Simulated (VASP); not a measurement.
OSZICAR of a VASP run on GaGe43H16:

OSZICAR:
```
       N       E                     dE             d eps       ncg     rms          rms(c)
DAV:   1    -0.244568688458E+03   -0.24457E+03   -0.18468E-04  3600   0.546E-02    0.107E-02
DAV:   2    -0.244568709718E+03   -0.21260E-04   -0.73047E-04  3504   0.113E-01    0.155E-02
DAV:   3    -0.244568646051E+03    0.63667E-04   -0.21240E-04  3056   0.614E-02    0.217E-03
DAV:   4    -0.244568646229E+03   -0.17867E-06   -0.14499E-05  3208   0.798E-03    0.214E-03
DAV:   5    -0.244568646199E+03    0.30446E-07   -0.18262E-06  2048   0.280E-03
   1 F= -.24456865E+03 E0= -.24456453E+03  d E =-.822386E-02  mag=     1.0000
```

Problem. Which electronic solver shows in the log?

Solution. It is blocked Davidson (ALGO = Normal, or the opening steps of other solvers). The INCAR had ALGO = Normal.

Problem. How was spin treated?

Solution. Collinear spin (ISPIN = 2): the summary line carries one mag value, 1.00 μB in the cell.

Problem. Can the final energy be trusted as converged?

Solution. Self-consistency was reached. It stopped with EDIFF = 1E-6, NELM = 100 (PBE GGA, plane waves, VASP's PBE PAW potentials (set 64)). This is a single-point run at fixed geometry, with forces of up to 0.17 eV/Å left on the atoms, so the energy is not that of a relaxed structure.

The cell is a thin slab with vacuum, built from Ge (diamond). The total moment is imposed (NUPDOWN), so this need not be the lowest spin state.
